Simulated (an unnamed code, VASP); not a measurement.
**ReS2 in two plane-wave programs**

Wanted: the spread between two codes on one cell, functional and k mesh. The cell is taken from a series of runs on this material, whose earlier steps may have relaxed, scaled, displaced or heated it; both programs get it as it stands.

Program: the unnamed code. Level of theory: plane waves, with VASP 6.6.1 beside it; PBEsol. Results are calculated unless marked as measured.

### 1. The structure

The cell holds 3 atoms: 1 Re and 2 S. Cell: a = 3.001 Å, b = 3.001 Å, c = 30.000 Å, α = 90.0°, β = 90.0°, γ = 120.0°. Vacuum lies along c.

### 2. VASP: zone-centre phonons, PBEsol

Second derivatives magnify differences that forces hide, and they need a tight electronic threshold.

Lines of VASP's logs that name or quote its potential files are left out.

The input, INCAR:

```
SYSTEM = ReS2
PREC = Accurate
ENCUT = 600
EDIFF = 1E-08
NELM = 120
ISMEAR = 1
SIGMA = 0.15
LREAL = .FALSE.
ALGO = Normal
GGA = PS
NBANDS = 15
LASPH = .TRUE.
LORBIT = 11
LWAVE = .FALSE.
LCHARG = .FALSE.
ISIF = 2
IBRION = 8
GGA_COMPAT = .FALSE.
NELMDL = -8
KPAR = 2
```

The input, POSCAR:

```
ReS2
1.0
    3.0005873966      0.0000000000      0.0000000000
   -1.5002936983      2.5985849117      0.0000000000
    0.0000000000      0.0000000000     30.0000000000
Re S
1 2
Direct
    0.3333333333      0.6666666667      0.3333333333
    0.6666666666      0.3333333334      0.3888986506
    0.6666666666      0.3333333334      0.2777680159
```

The input, KPOINTS:

```
Automatic mesh
0
Gamma
18 18 1
0 0 0
```

Potentials, in the order of the species: Re and S (PBE family, release 64).

Launch:

```console
$ mpirun -np 2 vasp_std
```

Numbers of over 12 decimals in the logs are rounded to 6 here.

Output:

```text
[banner, memory and clock lines left out]
running    2 mpi-ranks, on    1 nodes
 distrk:  each k-point on    1 cores,    2 groups
 distr:  one band on    1 cores,    1 groups

 POSCAR found type information on POSCAR ReS
 POSCAR found :  2 types and       3 ions
|                                                                             |
|               ----> ADVICE to this user running VASP <----                  |
|                                                                             |
|     You enforced a specific xc type in the INCAR file but a different       |
|     [... a line on the potential file left out ...]
|     I HOPE YOU KNOW WHAT YOU ARE DOING!                                     |
|                                                                             |

 LDA part: xc-table for (Slater+PW92), standard interpolation
 POSCAR, INCAR and KPOINTS ok, starting setup
 FFT: planning ... GRIDC
 FFT: planning ... GRID_SOFT
 FFT: planning ... GRID
 WAVECAR not read
 entering main loop
       N       E                     dE             d eps       ncg     rms          rms(c)
DAV:   1     0.126645553910E+03    0.12665E+03   -0.69491E+03  1658   0.102E+03
DAV:   2    -0.107101624759E+02   -0.13736E+03   -0.12668E+03  1960   0.194E+02
DAV:   3    -0.239357261603E+02   -0.13226E+02   -0.12973E+02  1917   0.801E+01
DAV:   4    -0.242973145789E+02   -0.36159E+00   -0.33114E+00  1693   0.120E+01
DAV:   5    -0.243189687695E+02   -0.21654E-01   -0.21476E-01  1652   0.305E+00
DAV:   6    -0.243198781715E+02   -0.90940E-03   -0.90866E-03  1706   0.727E-01
DAV:   7    -0.243200374923E+02   -0.15932E-03   -0.15930E-03  1703   0.177E-01
DAV:   8    -0.243200404191E+02   -0.29268E-05   -0.29267E-05  1851   0.242E-02    0.383E+01
DAV:   9    -0.234279934890E+02    0.89205E+00   -0.49566E+00  1924   0.627E+01    0.135E+01
DAV:  10    -0.234957982557E+02   -0.67805E-01   -0.49677E+00  1886   0.525E+01    0.113E+01
DAV:  11    -0.230285338747E+02    0.46726E+00   -0.10255E+00  1804   0.293E+01    0.117E+00
DAV:  12    -0.230368158348E+02   -0.82820E-02   -0.11137E-01  2024   0.465E+00    0.834E-01
DAV:  13    -0.230314871329E+02    0.53287E-02   -0.15906E-02  1827   0.315E+00    0.196E-01
DAV:  14    -0.230314280923E+02    0.59041E-04   -0.11457E-03  1821   0.270E-01    0.733E-02
[...]
DAV:  25    -0.230314383192E+02   -0.10106E-05   -0.16973E-08  1261   0.953E-04    0.354E-04
DAV:  26    -0.230314389343E+02   -0.61509E-06   -0.10721E-08  1203   0.179E-03    0.362E-04
DAV:  27    -0.230314390299E+02   -0.95645E-07   -0.94084E-10  1052   0.423E-04    0.137E-04
DAV:  28    -0.230314392793E+02   -0.24941E-06   -0.29081E-09  1164   0.726E-04    0.867E-05
DAV:  29    -0.230314393639E+02   -0.84535E-07   -0.86686E-10  1073   0.349E-04    0.445E-05
DAV:  30    -0.230314393942E+02   -0.30336E-07    0.21032E-10  1038   0.401E-04    0.932E-05
DAV:  31    -0.230314394191E+02   -0.24907E-07    0.61013E-11  1115   0.181E-04    0.179E-05
DAV:  32    -0.230314394201E+02   -0.97407E-09    0.44279E-10  1122   0.285E-04
   1 F= -.23031439E+02 E0= -.23031351E+02  d E =-.265558E-03
 Linear response reoptimize wavefunctions to high precision
DAV:   1    -0.230314394222E+02   -0.20691E-08    0.44273E-10  1027   0.119E-04
DAV:   2    -0.230314394221E+02    0.38199E-10    0.49885E-10  1129   0.175E-04
 Linear response DOF=           4
 Linear response progress:
  Degree of freedom:   1/  4
       N       E                     dE             d eps       ncg     rms          rms(c)
RMM:   1    -0.795809501908E-01   -0.79581E-01   -0.76004E+00  4932   0.177E+02
RMM:   2    -0.148889547819E+00   -0.69309E-01   -0.79307E-02 10758   0.253E+00    0.201E-01
RMM:   3    -0.149012761359E+00   -0.12321E-03   -0.22834E-03 11322   0.308E-01    0.125E-01
RMM:   4    -0.148844727737E+00    0.16803E-03   -0.83877E-04 11296   0.255E-01    0.163E-02
RMM:   5    -0.148864224492E+00   -0.19497E-04   -0.41237E-05 11821   0.469E-02    0.101E-02
RMM:   6    -0.148883586462E+00   -0.19362E-04   -0.86609E-06 11131   0.347E-02    0.108E-03
RMM:   7    -0.148881493217E+00    0.20932E-05   -0.88315E-07 12334   0.554E-03    0.558E-04
RMM:   8    -0.148879611041E+00    0.18822E-05   -0.88253E-08 12055   0.144E-03    0.309E-04
RMM:   9    -0.148878105461E+00    0.15056E-05    0.19223E-07 11795   0.787E-04    0.920E-05
RMM:  10    -0.148878274323E+00   -0.16886E-06   -0.26334E-07 12555   0.452E-04    0.374E-05
RMM:  11    -0.148878189810E+00    0.84513E-07   -0.38991E-08 12588   0.346E-04    0.722E-06
RMM:  12    -0.148878223402E+00   -0.33593E-07   -0.51070E-08 13032   0.313E-04    0.317E-06
RMM:  13    -0.148878223137E+00    0.26587E-09   -0.55874E-08 12618   0.307E-04    0.132E-06
 first order change of Fermi-energy  -0.16516E-03
 force on displaced ion       1 direction 1 : -17.912  -0.002   0.000
 Linear response progress:
  Degree of freedom:   2/  4
       N       E                     dE             d eps       ncg     rms          rms(c)
RMM:   1    -0.143758537649E+00   -0.14376E+00   -0.71556E+00  1132   0.164E+02
RMM:   2    -0.211635710106E+00   -0.67877E-01   -0.71206E-02  2254   0.294E+00    0.231E-01
RMM:   3    -0.212889855494E+00   -0.12541E-02   -0.70332E-03  2480   0.476E-01    0.151E-01
RMM:   4    -0.212728742159E+00    0.16111E-03   -0.62254E-04  2539   0.192E-01    0.108E-01
RMM:   5    -0.212968881698E+00   -0.24014E-03   -0.19609E-04  2633   0.116E-01    0.298E-02
RMM:   6    -0.213067067860E+00   -0.98186E-04   -0.52047E-05  2694   0.286E-02    0.993E-03
RMM:   7    -0.213085872800E+00   -0.18805E-04   -0.36296E-05  2633   0.186E-02    0.347E-03
RMM:   8    -0.213085946887E+00   -0.74087E-07   -0.11838E-05  2766   0.422E-03    0.311E-03
RMM:   9    -0.213082217859E+00    0.37290E-05    0.10584E-06  2635   0.300E-03    0.108E-03
RMM:  10    -0.213083376328E+00   -0.11585E-05   -0.16127E-06  2469   0.123E-03    0.201E-04
RMM:  11    -0.213083342134E+00    0.34194E-07   -0.73661E-07  2696   0.706E-04    0.132E-04
RMM:  12    -0.213082906540E+00    0.43559E-06   -0.39093E-07  2811   0.693E-04    0.283E-04
RMM:  13    -0.213082750688E+00    0.15585E-06    0.43530E-07  2798   0.543E-04    0.213E-04
RMM:  14    -0.213082904410E+00   -0.15372E-06   -0.24268E-07  2827   0.436E-04    0.337E-05
[...]
RMM:  33    -0.213082798954E+00    0.28412E-06    0.88971E-07  2127   0.236E-04    0.912E-07
RMM:  34    -0.213083092215E+00   -0.29326E-06   -0.21069E-06  2143   0.236E-04    0.111E-06
RMM:  35    -0.213082810614E+00    0.28160E-06    0.66345E-07  2129   0.236E-04    0.106E-06
RMM:  36    -0.213083091849E+00   -0.28124E-06   -0.21781E-06  2147   0.236E-04    0.129E-06
RMM:  37    -0.213082881971E+00    0.20988E-06   -0.10146E-07  2337   0.236E-04    0.158E-06
RMM:  38    -0.213083093248E+00   -0.21128E-06   -0.21919E-06  2222   0.236E-04    0.188E-06
RMM:  39    -0.213082760084E+00    0.33316E-06    0.11019E-06  2202   0.236E-04    0.179E-06
RMM:  40    -0.213083097668E+00   -0.33758E-06   -0.22785E-06  2202   0.236E-04    0.163E-06
 first order change of Fermi-energy   0.15774E-03
 force on displaced ion       1 direction 3 :  -0.000   0.000 -10.933
 Linear response progress:
  Degree of freedom:   3/  4
       N       E                     dE             d eps       ncg     rms          rms(c)
RMM:   1    -0.888227921821E-01   -0.88823E-01   -0.29373E-02  7658   0.683E+00
RMM:   2    -0.857344564171E-01    0.30883E-02   -0.16665E-02  8895   0.176E+00    0.166E-01
RMM:   3    -0.865186126236E-01   -0.78416E-03   -0.69887E-03 10599   0.510E-01    0.865E-02
RMM:   4    -0.867713843577E-01   -0.25277E-03   -0.23888E-04  9572   0.143E-01    0.460E-02
RMM:   5    -0.870914402287E-01   -0.32006E-03   -0.68962E-05  9538   0.641E-02    0.909E-03
RMM:   6    -0.870698266165E-01    0.21614E-04   -0.87208E-06 10297   0.208E-02    0.755E-03
RMM:   7    -0.870142486091E-01    0.55578E-04   -0.24508E-06  9852   0.113E-02    0.130E-03
RMM:   8    -0.870108466022E-01    0.34020E-05   -0.40340E-07 10972   0.365E-03    0.724E-04
RMM:   9    -0.870121544275E-01   -0.13078E-05   -0.19918E-07 10651   0.118E-03    0.518E-04
RMM:  10    -0.870172957008E-01   -0.51413E-05   -0.12073E-07  9816   0.953E-04    0.615E-05
RMM:  11    -0.870177817688E-01   -0.48607E-06   -0.38603E-08 11287   0.432E-04    0.484E-05
RMM:  12    -0.870171190824E-01    0.66269E-06   -0.61984E-08 10308   0.299E-04    0.131E-05
RMM:  13    -0.870170707295E-01    0.48353E-07   -0.93828E-08 11518   0.215E-04    0.514E-06
RMM:  14    -0.870171149859E-01   -0.44256E-07   -0.11315E-07 11265   0.194E-04    0.178E-06
RMM:  15    -0.870171157485E-01   -0.76254E-09   -0.15841E-07 11894   0.188E-04    0.848E-07
RMM:  16    -0.870171160322E-01   -0.28371E-09   -0.11287E-07 10909   0.186E-04    0.660E-07
RMM:  17    -0.870171229987E-01   -0.69665E-08   -0.16496E-07 10605   0.186E-04    0.290E-07
RMM:  18    -0.870171225348E-01    0.46392E-09   -0.10253E-07 10172   0.186E-04    0.243E-07
RMM:  19    -0.870171246350E-01   -0.21003E-08   -0.21098E-07  9827   0.186E-04    0.298E-07
RMM:  20    -0.870171219973E-01    0.26378E-08   -0.91593E-08  9770   0.186E-04    0.214E-07
 first order change of Fermi-energy   0.91521E-04
 force on displaced ion       2 direction 1 :  -8.480  -0.000  -0.000
 Linear response progress:
  Degree of freedom:   4/  4
       N       E                     dE             d eps       ncg     rms          rms(c)
RMM:   1    -0.156126489840E+00   -0.15613E+00    0.42999E-03  1318   0.190E+01
RMM:   2    -0.162989598021E+00   -0.68631E-02   -0.35593E-02  2360   0.245E+00    0.491E-01
RMM:   3    -0.164097299545E+00   -0.11077E-02   -0.10966E-02  2321   0.754E-01    0.420E-01
RMM:   4    -0.164409398037E+00   -0.31210E-03   -0.83090E-04  2329   0.256E-01    0.192E-01
RMM:   5    -0.164767167473E+00   -0.35777E-03   -0.26594E-04  2094   0.156E-01    0.437E-02
RMM:   6    -0.164574512333E+00    0.19266E-03   -0.51099E-05  2100   0.697E-02    0.132E-02
RMM:   7    -0.164480724443E+00    0.93788E-04   -0.27541E-05  2367   0.338E-02    0.454E-03
RMM:   8    -0.164488075167E+00   -0.73507E-05   -0.21545E-06  2443   0.109E-02    0.293E-03
RMM:   9    -0.164507295290E+00   -0.19220E-04   -0.90474E-07  2245   0.652E-03    0.941E-04
RMM:  10    -0.164513553582E+00   -0.62583E-05    0.15690E-06  2691   0.237E-03    0.517E-04
RMM:  11    -0.164513245755E+00    0.30783E-06    0.58813E-07  2325   0.883E-04    0.320E-04
RMM:  12    -0.164513087819E+00    0.15794E-06   -0.23697E-08  2201   0.897E-04    0.150E-04
RMM:  13    -0.164512975867E+00    0.11195E-06    0.67984E-09  2638   0.596E-04    0.247E-04
RMM:  14    -0.164514172562E+00   -0.11967E-05   -0.74556E-08  2315   0.498E-04    0.594E-05
RMM:  15    -0.164515248901E+00   -0.10763E-05    0.13150E-08  2779   0.430E-04    0.264E-05
RMM:  16    -0.164515259880E+00   -0.10979E-07    0.12797E-07  2526   0.242E-04    0.252E-05
RMM:  17    -0.164515273664E+00   -0.13784E-07    0.83850E-08  2558   0.236E-04    0.149E-05
RMM:  18    -0.164515462490E+00   -0.18883E-06    0.11821E-07  2459   0.209E-04    0.935E-06
RMM:  19    -0.164515469409E+00   -0.69192E-08    0.12512E-07  2709   0.206E-04    0.804E-06
RMM:  20    -0.164515495704E+00   -0.26294E-07    0.12245E-07  2596   0.169E-04    0.624E-06
RMM:  21    -0.164515533626E+00   -0.37922E-07    0.63649E-08  2735   0.165E-04    0.202E-06
RMM:  22    -0.164515556030E+00   -0.22404E-07   -0.73879E-08  2707   0.160E-04    0.458E-06
RMM:  23    -0.164515531984E+00    0.24046E-07    0.20248E-07  2540   0.159E-04    0.176E-06
RMM:  24    -0.164515526482E+00    0.55013E-08    0.61485E-08  2786   0.156E-04    0.606E-07
 first order change of Fermi-energy  -0.67626E+00
 force on displaced ion       2 direction 3 :  -0.000  -0.000 -11.887
 Linear response finished
```

OUTCAR, selected parts (step 2):

```text
ion  position               nearest neighbor table
   1  0.333  0.667  0.333-   2 2.40   2 2.40   2 2.40   3 2.40   3 2.40   3 2.40
   2  0.667  0.333  0.389-   1 2.40   1 2.40   1 2.40
   3  0.667  0.333  0.278-   1 2.40   1 2.40   1 2.40

  LATTYP: Found a hexagonal cell.
 ALAT       =     3.0005873966
 C/A-ratio  =     9.9980423946

 Subroutine GETGRP returns: Found 12 space group operations
 (whereof  6 operations were pure point group operations)

The static configuration has the point symmetry C_3v.
 The point group associated with its full space group is D_3h.

 Found     37 irreducible k-points:

   k-points           NKPTS =     37   k-points in BZ     NKDIM =     37   number of bands    NBANDS=     15

   dimension x,y,z NGX =    24 NGY =   24 NGZ =  240
   dimension x,y,z NGXF=    48 NGYF=   48 NGZF=  480

   ENCUT  =  600.0 eV  44.10 Ry    6.64 a.u.   5.99  5.99 59.92*2*pi/ulx,y,z

   NELECT =      19.0000    total number of electrons

 k-points in reciprocal lattice and weights: Automatic mesh
   0.00000000  0.00000000  0.00000000       0.003
   0.05555556 -0.00000000  0.00000000       0.019
   0.11111111 -0.00000000  0.00000000       0.019
   0.16666667 -0.00000000  0.00000000       0.019
   0.22222222 -0.00000000  0.00000000       0.019
   0.27777778 -0.00000000  0.00000000       0.019
   0.33333333 -0.00000000  0.00000000       0.019
   0.38888889 -0.00000000  0.00000000       0.019
   0.44444444 -0.00000000  0.00000000       0.019
[...]
0.33333333  0.27777778  0.00000000       0.037
   0.33333333  0.33333333  0.00000000       0.006

 average (electrostatic) potential at core
       1 -50.3671       2 -94.9749       3 -94.9749

  Total        0.2274687      0.2274687      0.2548377      0.0000000      0.0000000      0.0000000
  in kB        1.5580012      1.5580012      1.7454594      0.0000000      0.0000000      0.0000000
  external PRESSURE =       1.6204872 kB  Pullay stress =       0.0000000 kB

  energy-cutoff  :      600.00
  volume of cell :      233.92
      direct lattice vectors                 reciprocal lattice vectors
     3.000587397  0.000000000  0.000000000     0.333268080  0.192412416  0.000000000
    -1.500293698  2.598584912  0.000000000     0.000000000  0.384824831  0.000000000
     0.000000000  0.000000000 30.000000000     0.000000000  0.000000000  0.033333333

 POSITION                                       TOTAL-FORCE (eV/Angst)
 -----------------------------------------------------------------------------------
     -0.00000      1.73239     10.00000        -0.000000     -0.000000      0.000000
      1.50029      0.86619     11.66696        -0.000000      0.000000      0.079364
      1.50029      0.86619      8.33304         0.000000      0.000000     -0.079364
 -----------------------------------------------------------------------------------
    total drift:                                0.000000     -0.000000      0.000003

 Eigenvectors and eigenvalues of the dynamical matrix
 ----------------------------------------------------

   1 f  =   11.813546 THz    74.226700 2PiTHz  394.057487 cm-1    48.856880 meV
             X         Y         Z           dx          dy          dz
     -0.000000  1.732390 10.000000    -0.000000   -0.000000   -0.000000
      1.500294  0.866195 11.666960     0.000000    0.000000   -0.707107
      1.500294  0.866195  8.333040     0.000000    0.000000    0.707107

   2 f  =    9.580508 THz    60.196109 2PiTHz  319.571361 cm-1    39.621781 meV
             X         Y         Z           dx          dy          dz
     -0.000000  1.732390 10.000000     0.506097   -0.000004   -0.000000
      1.500294  0.866195 11.666960    -0.609863    0.000005    0.000000
      1.500294  0.866195  8.333040    -0.609863    0.000005    0.000000

   3 f  =    9.580508 THz    60.196109 2PiTHz  319.571361 cm-1    39.621781 meV
             X         Y         Z           dx          dy          dz
     -0.000000  1.732390 10.000000     0.000004    0.506097    0.000000
      1.500294  0.866195 11.666960    -0.000005   -0.609863    0.000000
      1.500294  0.866195  8.333040    -0.000005   -0.609863    0.000000

   4 f  =    7.809196 THz    49.066625 2PiTHz  260.486738 cm-1    32.296225 meV
             X         Y         Z           dx          dy          dz
     -0.000000  1.732390 10.000000    -0.000000    0.000000   -0.000000
      1.500294  0.866195 11.666960     0.707107   -0.000010    0.000000
      1.500294  0.866195  8.333040    -0.707107    0.000010    0.000000

   5 f  =    7.809196 THz    49.066625 2PiTHz  260.486738 cm-1    32.296225 meV
             X         Y         Z           dx          dy          dz
     -0.000000  1.732390 10.000000     0.000000    0.000000   -0.000000
      1.500294  0.866195 11.666960     0.000010    0.707107    0.000000
      1.500294  0.866195  8.333040    -0.000010   -0.707107    0.000000

   6 f  =    7.482486 THz    47.013844 2PiTHz  249.588856 cm-1    30.945060 meV
             X         Y         Z           dx          dy          dz
     -0.000000  1.732390 10.000000     0.000000    0.000000    0.506264
      1.500294  0.866195 11.666960     0.000000    0.000000   -0.609794
      1.500294  0.866195  8.333040    -0.000000   -0.000000   -0.609794

   7 f/i=    0.000506 THz     0.003180 2PiTHz    0.016883 cm-1     0.002093 meV
             X         Y         Z           dx          dy          dz
     -0.000000  1.732390 10.000000    -0.771039   -0.386478    0.000000
      1.500294  0.866195 11.666960    -0.319925   -0.160360    0.000000
      1.500294  0.866195  8.333040    -0.319925   -0.160360    0.000000

   8 f/i=    0.000506 THz     0.003180 2PiTHz    0.016883 cm-1     0.002093 meV
             X         Y         Z           dx          dy          dz
     -0.000000  1.732390 10.000000     0.386478   -0.771039    0.000000
      1.500294  0.866195 11.666960     0.160360   -0.319925    0.000000
      1.500294  0.866195  8.333040     0.160360   -0.319925    0.000000

   9 f/i=    0.001050 THz     0.006596 2PiTHz    0.035016 cm-1     0.004341 meV
             X         Y         Z           dx          dy          dz
     -0.000000  1.732390 10.000000    -0.000000    0.000000    0.862379
      1.500294  0.866195 11.666960    -0.000000    0.000000    0.357983
      1.500294  0.866195  8.333040    -0.000000    0.000000    0.357983

 ELASTIC MODULI CONTR FROM IONIC RELAXATION (kBar)
 Direction    XX          YY          ZZ          XY          YZ          ZX
 --------------------------------------------------------------------------------
 XX        -164.0315   -120.6572   -314.4625     -0.0000     -0.0000      0.0000
 YY        -120.6572   -164.0315   -314.4625      0.0000      0.0000     -0.0000
 ZZ        -314.4625   -314.4625   -694.7002     -0.0000      0.0000      0.0000
 XY          -0.0000      0.0000     -0.0000    -21.6872     -0.0000      0.0000
 YZ          -0.0000      0.0000      0.0000     -0.0000   -296.6509     -0.0000
 ZX           0.0000     -0.0000      0.0000      0.0000     -0.0000   -281.1644
 --------------------------------------------------------------------------------
```

This run has no spin polarisation, so a moment on Re, if there is one, isn't seen. Its electron count is odd, so without a moment it is a metal by construction. The data set Re keeps the semicore shell frozen, which is cheaper and a little less accurate.

[end of part 1 of 2]

[Lines on the potential files, build, host, timing and source positions are cut from VASP's logs without a mark.]

[Logs are printed without paths, hosts, clocks, repeated set-up lines and the standing remarks that a program may print on its own settings, such as how far it seeks lower states.]

[Hosts, paths, dates, database ids (printed as entryN), source tags and the programs' standing remarks are cut or masked in the printed files.]

[VASP runs that did not converge can be left out without a line of their own.]
